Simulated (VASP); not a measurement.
These are PBE GGA, VASP's PBE PAW potentials (set 64) (plane waves; VASP) values and carry that method's errors.

A VASP calculation is set up with these files.

**KPOINTS**
```
Automatic mesh
0
Gamma
5 5 1
```

### POSCAR
```
Pt16C
1
    5.6097938052     0.0000000000     0.0000000000
    0.0000000000     5.6097938052    -0.0000000000
   -0.0000000000    -0.0000000000    20.1169541747
Pt C
16 1
Direct
  0.2500000000   0.2479723711   0.3544215410
  0.7500000000   0.2482511827   0.3551532074
  0.2500000000   0.7520276289   0.3544215410
  0.7500000000   0.7517488173   0.3551532074
  0.0002380606   0.0000000000   0.4514418981
  0.4997619394   0.0000000000   0.4514418981
  0.0003711957   0.5000000000   0.4502420604
  0.4996288043   0.5000000000   0.4502420604
  0.2500000000   0.2463530394   0.5488025642
  0.7500000000   0.2445269251   0.5500959352
  0.2500000000   0.7536469606   0.5488025642
  0.7500000000   0.7554730749   0.5500959352
  0.9886290085   0.0000000000   0.6554087142
  0.5113709915   0.0000000000   0.6554087142
  0.0028234898   0.5000000000   0.6427659132
  0.4971765102   0.5000000000   0.6427659132
  0.2500000000   0.0000000000   0.7112033327
```

**INCAR**
```
LDIPOL=.True.
LWAVE=.True.
NELMIN=4
NSW=120   # most ionic steps
ALGO=Normal   # blocked Davidson
SYSTEM=Pt16C
EDIFFG=-0.03   # ionic stop
PREC=Normal
IDIPOL=3
SIGMA=0.1   # width (eV)
LREAL=.False.   # projection in real space or not
EDIFF=1E-5
ISIF=2   # forces and stress, cell fixed
LCHARG=.False.
ENCUT=400   # plane-wave cut-off (eV)
DIPOL=0.5 0.5 0.5
ISMEAR=1
NELM=100
GGA=PE   # PBE
LMAXMIX=6   # l cut-off of mixed one-centre charges
LASPH=.True.
IBRION=2   # conjugate gradients
```

POTCAR, in this order: Pt C (PBE.64 set). Program: vasp_std.

The resulting files:

OSZICAR:
```
       N       E                     dE             d eps       ncg     rms          rms(c)
DAV:   1     0.987785103325E+03    0.98779E+03   -0.64321E+04  1764   0.118E+03
DAV:   2    -0.311184189362E+02   -0.10189E+04   -0.94837E+03  2128   0.266E+02
DAV:   3    -0.102721163962E+03   -0.71603E+02   -0.65277E+02  2160   0.648E+01
DAV:   4    -0.105848126405E+03   -0.31270E+01   -0.30253E+01  2256   0.134E+01
DAV:   5    -0.105958204162E+03   -0.11008E+00   -0.10948E+00  2352   0.249E+00    0.447E+01
DAV:   6    -0.102337092717E+03    0.36211E+01   -0.34009E+01  2312   0.255E+01    0.316E+01
DAV:   7    -0.123758144552E+03   -0.21421E+02   -0.88817E+01  2256   0.531E+01    0.443E+01
DAV:   8    -0.123555916714E+03    0.20223E+00   -0.58585E+01  2364   0.614E+01    0.358E+01
DAV:   9    -0.986451253336E+02    0.24911E+02   -0.46523E+01  2264   0.386E+01    0.985E+00
DAV:  10    -0.995918713613E+02   -0.94675E+00   -0.16041E+01  2170   0.179E+01    0.134E+01
DAV:  11    -0.984728492125E+02    0.11190E+01   -0.47127E+00  2004   0.100E+01    0.467E+00
DAV:  12    -0.984999522659E+02   -0.27103E-01   -0.94576E-01  2126   0.458E+00    0.501E+00
DAV:  13    -0.983722857534E+02    0.12767E+00   -0.64582E-01  2078   0.372E+00    0.281E+00
DAV:  14    -0.983379973182E+02    0.34288E-01   -0.89889E-02  2088   0.131E+00    0.226E+00
DAV:  15    -0.983115313567E+02    0.26466E-01   -0.78119E-02  1998   0.151E+00    0.141E+00
DAV:  16    -0.983067954516E+02    0.47359E-02   -0.28138E-02  1952   0.862E-01    0.893E-01
DAV:  17    -0.983009675951E+02    0.58279E-02   -0.19041E-02  2008   0.647E-01    0.594E-01
DAV:  18    -0.983007743803E+02    0.19321E-03   -0.46499E-03  2096   0.284E-01    0.620E-01
DAV:  19    -0.983006813780E+02    0.93002E-04   -0.94236E-04  2048   0.151E-01    0.549E-01
DAV:  20    -0.982991070492E+02    0.15743E-02   -0.14053E-03  2032   0.187E-01    0.299E-01
DAV:  21    -0.982983160826E+02    0.79097E-03   -0.18703E-03  2008   0.215E-01    0.537E-02
DAV:  22    -0.982983278620E+02   -0.11779E-04   -0.19684E-04  2120   0.559E-02    0.320E-02
DAV:  23    -0.982983651817E+02   -0.37320E-04   -0.42519E-05  1584   0.296E-02    0.521E-02
DAV:  24    -0.982983939851E+02   -0.28803E-04   -0.17809E-05  1162   0.210E-02    0.411E-02
DAV:  25    -0.982983946649E+02   -0.67976E-06   -0.24129E-05  1118   0.217E-02
   1 F= -.98298395E+02 E0= -.98296925E+02  d E =-.982984E+02
       N       E                     dE             d eps       ncg     rms          rms(c)
DAV:   1    -0.982987806016E+02   -0.38662E-03   -0.33236E-01  1772   0.159E+00    0.166E-01
DAV:   2    -0.983013125552E+02   -0.25320E-02   -0.95314E-03  2028   0.407E-01    0.527E-01
DAV:   3    -0.982992207424E+02    0.20918E-02   -0.49631E-03  1986   0.347E-01    0.114E-01
DAV:   4    -0.982993190397E+02   -0.98297E-04   -0.83524E-04  2020   0.151E-01    0.132E-01
DAV:   5    -0.982992027835E+02    0.11626E-03   -0.57380E-04  1954   0.126E-01    0.602E-02
DAV:   6    -0.982992085834E+02   -0.57999E-05   -0.16319E-04  1946   0.643E-02    0.456E-02
DAV:   7    -0.982992026824E+02    0.59010E-05   -0.53237E-05  1422   0.393E-02
   2 F= -.98299203E+02 E0= -.98297649E+02  d E =-.808017E-03
       N       E                     dE             d eps       ncg     rms          rms(c)
DAV:   1    -0.982992031555E+02    0.54279E-05   -0.19575E-05   988   0.185E-02    0.143E-02
DAV:   2    -0.982993776640E+02   -0.17451E-03   -0.33503E-04  1614   0.950E-02    0.138E-01
DAV:   3    -0.982992078023E+02    0.16986E-03   -0.30210E-04  1548   0.893E-02    0.936E-03
DAV:   4    -0.982992102845E+02   -0.24822E-05   -0.65030E-06  1100   0.110E-02
   3 F= -.98299210E+02 E0= -.98297657E+02  d E =-.815620E-03
       N       E                     dE             d eps       ncg     rms          rms(c)
DAV:   1    -0.982994012993E+02   -0.19350E-03   -0.32803E-01  1764   0.151E+00    0.115E-01
DAV:   2    -0.983024069276E+02   -0.30056E-02   -0.10061E-02  1968   0.439E-01    0.588E-01
DAV:   3    -0.982998707437E+02    0.25362E-02   -0.38741E-03  2006   0.309E-01    0.131E-01
DAV:   4    -0.982999160325E+02   -0.45289E-04   -0.56717E-04  2022   0.110E-01    0.145E-01
DAV:   5    -0.982997820738E+02    0.13396E-03   -0.29191E-04  2002   0.878E-02    0.609E-02
DAV:   6    -0.982997879970E+02   -0.59232E-05   -0.10593E-04  1976   0.464E-02    0.434E-02
DAV:   7    -0.982997812662E+02    0.67308E-05   -0.40014E-05  1252   0.338E-02
   4 F= -.98299781E+02 E0= -.98298217E+02  d E =-.570982E-03
       N       E                     dE             d eps       ncg     rms          rms(c)
DAV:   1    -0.982997739326E+02    0.14064E-04   -0.34501E-02  1768   0.490E-01    0.450E-02
DAV:   2    -0.982998259303E+02   -0.51998E-04   -0.53886E-04  1952   0.819E-02    0.301E-02
DAV:   3    -0.982998723137E+02   -0.46383E-04   -0.15850E-04  1800   0.677E-02    0.871E-02
DAV:   4    -0.982998263375E+02    0.45976E-04   -0.94761E-05  1190   0.499E-02    0.297E-02
DAV:   5    -0.982998298068E+02   -0.34693E-05   -0.50698E-05  1158   0.345E-02
   5 F= -.98299830E+02 E0= -.98298264E+02  d E =-.619522E-03
       N       E                     dE             d eps       ncg     rms          rms(c)
DAV:   1    -0.982998224998E+02    0.38378E-05   -0.87430E-04  1768   0.802E-02    0.158E-02
DAV:   2    -0.983000270341E+02   -0.20453E-03   -0.40675E-04  1788   0.103E-01    0.152E-01
DAV:   3    -0.982998225798E+02    0.20445E-03   -0.35966E-04  1748   0.976E-02    0.167E-02
DAV:   4    -0.982998227019E+02   -0.12211E-06   -0.12115E-05  1092   0.156E-02
   6 F= -.98299823E+02 E0= -.98298253E+02  d E =-.612417E-03
       N       E                     dE             d eps       ncg     rms          rms(c)
DAV:   1    -0.982999227211E+02   -0.10014E-03   -0.51614E-02  1764   0.608E-01    0.353E-02
DAV:   2    -0.983000402585E+02   -0.11754E-03   -0.82419E-04  1958   0.106E-01    0.758E-02
DAV:   3    -0.983000294001E+02    0.10858E-04   -0.30399E-04  1940   0.873E-02    0.690E-02
DAV:   4    -0.982999936122E+02    0.35788E-04   -0.61604E-05  1234   0.435E-02    0.243E-02
DAV:   5    -0.982999901806E+02    0.34315E-05   -0.17536E-05  1056   0.225E-02
   7 F= -.98299990E+02 E0= -.98298440E+02  d E =-.167479E-03
```

OUTCAR:
```
------------------------ aborting loop because EDIFF is reached ----------------------------------------
  FORCE on cell =-STRESS in cart. coord.  units (eV):
  Direction    XX          YY          ZZ          XY          YZ          ZX
  --------------------------------------------------------------------------------------
  Total       -9.1900487    -10.7403648     -0.6697791      0.0000000      0.0000000      0.0000000
  in kB      -23.2580002    -27.1815107     -1.6950642      0.0000000      0.0000000      0.0000000
  external PRESSURE =     -17.3781917 kB  Pullay stress =       0.0000000 kB
  volume of cell :      633.08
      direct lattice vectors                 reciprocal lattice vectors
     5.609793805  0.000000000  0.000000000     0.178259671  0.000000000  0.000000000
     0.000000000  5.609793805  0.000000000     0.000000000  0.178259671  0.000000000
     0.000000000  0.000000000 20.116954175     0.000000000  0.000000000  0.049709314
 POSITION                                       TOTAL-FORCE (eV/Angst)
 -----------------------------------------------------------------------------------
      1.40245      1.39194      7.13291         0.000000      0.001230      0.005989
      4.20735      1.39617      7.14995         0.000000     -0.002641      0.005992
      1.40245      4.21786      7.13291         0.000000     -0.001230      0.005989
      4.20735      4.21362      7.14995         0.000000      0.002641      0.005992
      0.00088      5.60979      9.08207         0.002445      0.000000      0.002709
      2.80401      5.60979      9.08207        -0.002445      0.000000      0.002709
      5.60956      2.80490      9.05855         0.005742      0.000000      0.009517
      2.80513      2.80490      9.05855        -0.005742      0.000000      0.009517
      1.40245      1.38599     11.03545         0.000000     -0.002556      0.010676
      4.20735      1.37193     11.06494         0.000000      0.000993     -0.001830
      1.40245      4.22381     11.03545         0.000000      0.002556      0.010676
      4.20735      4.23787     11.06494        -0.000000     -0.000993     -0.001830
      5.54610      5.60979     13.18156         0.007370      0.000000     -0.022590
      2.86859      5.60979     13.18156        -0.007370      0.000000     -0.022590
      0.01128      2.80490     12.93346         0.002307      0.000000      0.001261
      2.79362      2.80490     12.93346        -0.002307      0.000000      0.001261
      1.40245      5.60979     14.30034         0.000000      0.000000     -0.023451
 -----------------------------------------------------------------------------------
    total drift:                                0.000000      0.000000      0.000971
  FREE ENERGIE OF THE ION-ELECTRON SYSTEM (eV)
  ---------------------------------------------------
  free  energy   TOTEN  =       -98.2999901806 eV

  energy  without entropy=      -98.2953385262  energy(sigma->0) =      -98.29843963

 reached required accuracy - stopping structural energy minimisation
```
(Selected blocks of OUTCAR.)

### CONTCAR
```
Pt16C
   1.00000000000000
     5.6097938051999998    0.0000000000000000    0.0000000000000000
     0.0000000000000000    5.6097938051999998    0.0000000000000000
     0.0000000000000000    0.0000000000000000   20.1169541746999982
  Pt              C
    16     1
Direct
     0.2500000000000000    0.2481259355969032    0.3545722623080445
     0.7500000000000000    0.2488807142196096    0.3554189257354516
     0.2500000000000000    0.7518740644030967    0.3545722623080445
     0.7500000000000000    0.7511192857803904    0.3554189257354516
     0.0001573347605548    1.0000000000000000    0.4514634611293815
     0.4998426652394452    1.0000000000000000    0.4514634611293815
     0.9999591805070478    0.5000000000000000    0.4502944236751641
     0.5000408194929521    0.5000000000000000    0.4502944236751641
     0.2500000000000000    0.2470653495053653    0.5485645795459990
     0.7500000000000000    0.2445589658573830    0.5500304028678255
     0.2500000000000000    0.7529346504946348    0.5485645795459990
     0.7500000000000000    0.7554410341426171    0.5500304028678255
     0.9886462804419723    1.0000000000000000    0.6552462768570985
     0.5113537195580277    1.0000000000000000    0.6552462768570985
     0.0020107819724103    0.5000000000000000    0.6429132409738819
     0.4979892180275897    0.5000000000000000    0.6429132409738819
     0.2500000000000000    1.0000000000000000    0.7108598539143194
```

The cell is held fixed and only the atoms move, so the in-plane stress is left unrelaxed.

The cell is a thin slab with vacuum, built from Pt (fcc): (100) face, C adsorbed on a bridge site. Symmetry keeps C from sliding off the bridge, so this run doesn't show that the site is the stable one.
